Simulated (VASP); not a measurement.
# TaO2 (P-3m1) in VASP: a series of runs

One crystal, TaO2, is run at these levels: PBEsol; tasks: single point.

All numbers are computed with VASP 6.6.1; they aren't measurements. Logs are shortened: lines on timing, memory, paths and dates and some standing lists are left out, and cuts for length are marked.

## Step 1: The structure

Symmetry: P-3m1, No. 164, trigonal system. Conventional cell: a = 3.009 Å, b = 3.009 Å, c = 5.263 Å, α = 90.00°, β = 90.00°, γ = 120.00°. Around Ta (site symmetry -3m) lie 6 O at 2.07 Å. O (site symmetry 3m) has 3 Ta at 2.07 Å as nearest neighbours.

The cell comes from a database or a generator and needn't be the stable form of this composition.

## Step 2: Single point, PBEsol, collinear spin, typed start

Input file INCAR:

```
PREC     = Accurate       # precision mode
ENCUT    = 520            # plane-wave cutoff, eV
EDIFF    = 1E-7           # SCF threshold, eV
ISMEAR   = 0              # smearing method
SIGMA    = 0.05           # smearing width, eV
LREAL    = False          # projectors in reciprocal space
LASPH    = True           # aspherical terms in the spheres
NELM     = 150            # most SCF steps
ALGO     = Fast           # electronic algorithm
ISIF     = 2              # what is computed and relaxed
LWAVE    = False          # write WAVECAR
LCHARG   = False          # write CHGCAR
ISPIN    = 2              # spin polarisation
MAGMOM   = 0.05 0 0       # initial moments
LORBIT   = 11             # projections on sites
LMAXMIX  = 4              # l up to which the mixer works
GGA      = PS             # functional
NBANDS   = 22             # bands
```

Input file KPOINTS:

```
Automatic mesh
0
Gamma
  12 12 6
```

Input file POSCAR:

```
TaO2
1.0
    3.0086926084      0.0000000000      0.0000000000
   -1.5043463042      2.6056042310      0.0000000000
    0.0000000000      0.0000000000      5.2633381861
Ta O
1 2
Direct
    0.0000000000      0.0000000000      0.0000000000
    0.3333333333      0.6666666667      0.2125396147
    0.6666666667      0.3333333333      0.7874603853
```

Potentials or basis: VASP PAW PBE potentials, release 64 (Ta_pv, O).

Run with:

```sh
$ cat potpaw_PBE.64/Ta_pv/POTCAR potpaw_PBE.64/O/POTCAR > POTCAR
$ mpirun -np 1 vasp_std > vasp.out
```

OUTCAR:

```text
PREC = Accurate
   ENCUT = 520
   EDIFF = 1E-7
   ISMEAR = 0
   LREAL = False
   LASPH = True
   NELM = 150
   ISIF = 2
   ISPIN = 2
   LORBIT = 11
   GGA = PS

 ion  position               nearest neighbor table
   1  0.000  0.000  0.000-   2 2.07   3 2.07   2 2.07   3 2.07   3 2.07   2 2.07
   2  0.333  0.667  0.213-   1 2.07   1 2.07   1 2.07
   3  0.667  0.333  0.787-   1 2.07   1 2.07   1 2.07

  LATTYP: Found a hexagonal cell.
 ALAT       =     3.0086926084
 C/A-ratio  =     1.7493771784

  Lattice vectors:

 A1 = (   3.0086926084,   0.0000000000,   0.0000000000)
 A2 = (  -1.5043463042,   2.6056042310,   0.0000000000)
 A3 = (   0.0000000000,   0.0000000000,   5.2633381861)

Analysis of symmetry for initial positions (statically):
=====================================================================
 Subroutine PRICEL returns:
 Original cell was already a primitive cell.

 Routine SETGRP: Setting up the symmetry group for a
 hexagonal supercell.

 Subroutine GETGRP returns: Found 12 space group operations
 (whereof 12 operations were pure point group operations)
 out of a pool of 24 trial point group operations.

The static configuration has the point symmetry D_3d.

Analysis of symmetry for dynamics (positions and initial velocities):
=====================================================================
 Subroutine PRICEL returns:
 Original cell was already a primitive cell.

 Routine SETGRP: Setting up the symmetry group for a
 hexagonal supercell.

 Subroutine GETGRP returns: Found 12 space group operations
 (whereof 12 operations were pure point group operations)
 out of a pool of 24 trial point group operations.

The dynamic configuration has the point symmetry D_3d.

Analysis of structural, dynamic, and magnetic symmetry:
=====================================================================
 Subroutine PRICEL returns:
 Original cell was already a primitive cell.

 Routine SETGRP: Setting up the symmetry group for a
 hexagonal supercell.

 Subroutine GETGRP returns: Found 12 space group operations
 (whereof 12 operations were pure point group operations)
 out of a pool of 24 trial point group operations.

The overall configuration has the point symmetry D_3d.

 Subroutine INISYM returns: Found 12 space group operations
 (whereof 12 operations are pure point group operations),
 and found     1 'primitive' translations

[... 121 lines left out ...]
   GGA     = PS    functional components
   LHFCALC =     F    Hartree Fock is set to
   AEXX    =    0.0000 exact exchange contribution
   IVDW    =     0    specifies the selected vdW correction
   LEPSILON=     F    determine dielectric tensor
   LRPA    =     F    only Hartree local field effects (RPA)
 spin polarized calculation
 RMM-DIIS sequential band-by-band and
 Gauss-broadening in eV      SIGMA  =   0.05
  energy-cutoff  :      520.00
  volume of cell :       41.26
 maximum number of plane-waves:      1141
 NGX is ok and might be reduce to    24
   NGX = 11   NGY = 11   NGZ = 19

 number of electron      23.0000007 magnetization       0.0017430

 Free energy of the ion-electron system (eV)
  ---------------------------------------------------
  ext. energy  EPLUGINS =         0.00000000
  ---------------------------------------------------
  free energy    TOTEN  =       -30.01632997 eV

  energy without entropy =      -30.01279815  energy(sigma->0) =      -30.01456406

 E-fermi :   3.8580     XC(G=0): -10.4017

 val. band max:        3.8404454647   @ k =   0.4167   0.1667   0.0000
 cond. band min:       3.8651562019   @ k =   0.3333   0.1667   0.5000
 fundamental gap:      0.0247107372
 Fermi energy:         3.8580417873

 spin component 1

 k-point     1 :       0.0000    0.0000    0.0000
  band No.  band energies     occupation
      1     -32.6062      1.00000
      2     -32.2631      1.00000
      3     -32.2631      1.00000
      4     -17.4206      1.00000
      5     -15.4660      1.00000
      6      -4.4002      1.00000
[... 589 lines left out ...]
     21      18.4594      0.00000
     22      20.3026      0.00000

 [... further k-points ...]

 spin component 2

 k-point     1 :       0.0000    0.0000    0.0000
  band No.  band energies     occupation
      1     -32.6054      1.00000
      2     -32.2624      1.00000
      3     -32.2624      1.00000
      4     -17.4203      1.00000
      5     -15.4657      1.00000
      6      -4.3996      1.00000
[... 589 lines left out ...]
     21      18.4602      0.00000
     22      20.3036      0.00000

 [... further k-points ...]

------------------------ aborting loop because EDIFF is reached ----------------------------------------

  FORCE on cell =-STRESS in cart. coord.  units (eV):
  Direction    XX          YY          ZZ          XY          YZ          ZX
  --------------------------------------------------------------------------------------
  -------------------------------------------------------------------------------------
  Total        0.2590612      0.2590612      0.1259823      0.0000000      0.0000000     -0.0000000
  in kB       10.0592453     10.0592453      4.8918423      0.0000000      0.0000000     -0.0000000
  external PRESSURE =       8.3367776 kB  Pullay stress =       0.0000000 kB

 VOLUME and BASIS-vectors are now :
 -----------------------------------------------------------------------------
  energy-cutoff  :      520.00
  volume of cell :       41.26
      direct lattice vectors                 reciprocal lattice vectors
     3.008692608  0.000000000  0.000000000     0.332370278  0.191894070  0.000000000
    -1.504346304  2.605604231  0.000000000     0.000000000  0.383788139  0.000000000
     0.000000000  0.000000000  5.263338186     0.000000000  0.000000000  0.189993492

 POSITION                                       TOTAL-FORCE (eV/Angst)
 -----------------------------------------------------------------------------------
      0.00000      0.00000      0.00000        -0.000000      0.000000      0.000000
     -0.00000      1.73707      1.11867        -0.000000      0.000000      0.070649
      1.50435      0.86853      4.14467         0.000000     -0.000000     -0.070649
 -----------------------------------------------------------------------------------
    total drift:                               -0.000000      0.000000      0.000000

  FREE ENERGIE OF THE ION-ELECTRON SYSTEM (eV)
  ---------------------------------------------------
  free  energy   TOTEN  =       -30.0163299700 eV

  energy  without entropy=      -30.0127981525  energy(sigma->0) =      -30.01456406

 total charge

# of ion       s       p       d       tot
------------------------------------------
    1        0.318   6.289   2.286   8.894
    2        1.570   3.450   0.000   5.020
    3        1.570   3.450   0.000   5.020
--------------------------------------------------
tot          3.459  13.189   2.286  18.933

 magnetization (x)

# of ion       s       p       d       tot
------------------------------------------
    1        0.000   0.000   0.001   0.001
    2        0.000   0.000   0.000   0.000
    3        0.000   0.000   0.000   0.000
--------------------------------------------------
tot          0.000   0.000   0.001   0.001
```

OSZICAR:

```text
N       E                     dE             d eps       ncg     rms          rms(c)
DAV:   1     0.171069284524E+03    0.17107E+03   -0.12322E+04  8800   0.101E+03
DAV:   2    -0.263919934627E+02   -0.19746E+03   -0.19069E+03 10352   0.308E+02
DAV:   3    -0.343032899598E+02   -0.79113E+01   -0.78473E+01 10716   0.602E+01
DAV:   4    -0.343576793202E+02   -0.54389E-01   -0.54377E-01  9744   0.556E+00
DAV:   5    -0.343581221864E+02   -0.44287E-03   -0.44282E-03 10758   0.474E-01    0.292E+01
RMM:   6    -0.303604582617E+02    0.39977E+01   -0.83052E+00  9861   0.156E+01    0.132E+01
RMM:   7    -0.300752462185E+02    0.28521E+00   -0.46252E-01  9801   0.383E+00    0.830E+00
RMM:   8    -0.300193166672E+02    0.55930E-01   -0.16980E-01 10663   0.291E+00    0.106E+00
RMM:   9    -0.300167500168E+02    0.25667E-02   -0.89411E-03 11419   0.699E-01    0.208E-01
RMM:  10    -0.300162893792E+02    0.46064E-03   -0.36994E-03 11380   0.385E-01    0.119E-01
RMM:  11    -0.300163054854E+02   -0.16106E-04   -0.43992E-04 11227   0.141E-01    0.507E-02
RMM:  12    -0.300163207836E+02   -0.15298E-04   -0.10114E-04 11255   0.687E-02    0.316E-02
RMM:  13    -0.300163290397E+02   -0.82561E-05   -0.28306E-05 11174   0.343E-02    0.684E-03
RMM:  14    -0.300163297840E+02   -0.74423E-06   -0.65576E-06 11843   0.145E-02    0.415E-03
RMM:  15    -0.300163298909E+02   -0.10691E-06   -0.77511E-07 10703   0.579E-03    0.312E-03
RMM:  16    -0.300163299700E+02   -0.79137E-07   -0.24763E-07  9174   0.300E-03
   1 F= -.30016330E+02 E0= -.30014564E+02  d E =-.353182E-02  mag=     0.0013
```

Run time: 70 s. Hardware: 1 thread of Intel Xeon 6975P-C (Granite Rapids), shared host; peak memory 0.27 GiB.

What came out:

- Free energy: -30.0163 eV
- Pressure: 0.8 GPa
- Largest force: 0.071 eV/Å
- Band gap on the k mesh: none (metal or under the smearing width)
- Net moment: 0.00 μB per cell
- Valence electrons inside the program's atomic spheres: Ta 8.89; O 5.02

Forces on the atoms (eV/Å):
```
Ta   0.000  0.000  0.000
O    0.000  0.000  0.071
O    0.000  0.000 -0.071
```

Stress tensor (GPa, compression positive):
```
1.01 0.00 0.00
0.00 1.01 0.00
0.00 0.00 0.49
```

Levels at points of the mesh, in eV from the Fermi level:
Spin up:
| k point | band 8 | band 9 | band 10 | band 11 | band 12 | band 13 | band 14 | band 15 |
| --- | --- | --- | --- | --- | --- | --- | --- | --- |
| (0.00, 0.00, 0.00) | -7.38 | -4.21 | -4.06 | -4.06 | 0.15 | 0.15 | 1.66 | 2.49 |
| (0.50, 0.00, 0.00) | -6.10 | -5.85 | -4.71 | -4.65 | -0.73 | 2.62 | 2.89 | 5.85 |
| (0.00, 0.00, 0.50) | -7.37 | -5.02 | -4.08 | -4.08 | 0.14 | 0.14 | 1.71 | 3.85 |
| (0.50, 0.00, 0.50) | -6.06 | -5.99 | -4.60 | -4.37 | -0.79 | 2.67 | 2.89 | 5.70 |
Spin down:
```
           k point  band 9  band 10  band 11  band 12  band 13  band 14
(0.00, 0.00, 0.00)   -4.21    -4.06    -4.06     0.15     0.15     1.66
(0.50, 0.00, 0.00)   -5.85    -4.71    -4.65    -0.73     2.62     2.90
(0.00, 0.00, 0.50)   -5.02    -4.08    -4.08     0.14     0.14     1.71
(0.50, 0.00, 0.50)   -5.99    -4.60    -4.37    -0.79     2.67     2.89
```

Caveat: the PAW data sets were made with another functional, which shifts forces and pressure a little.

(Continued in part 2 of 2.)
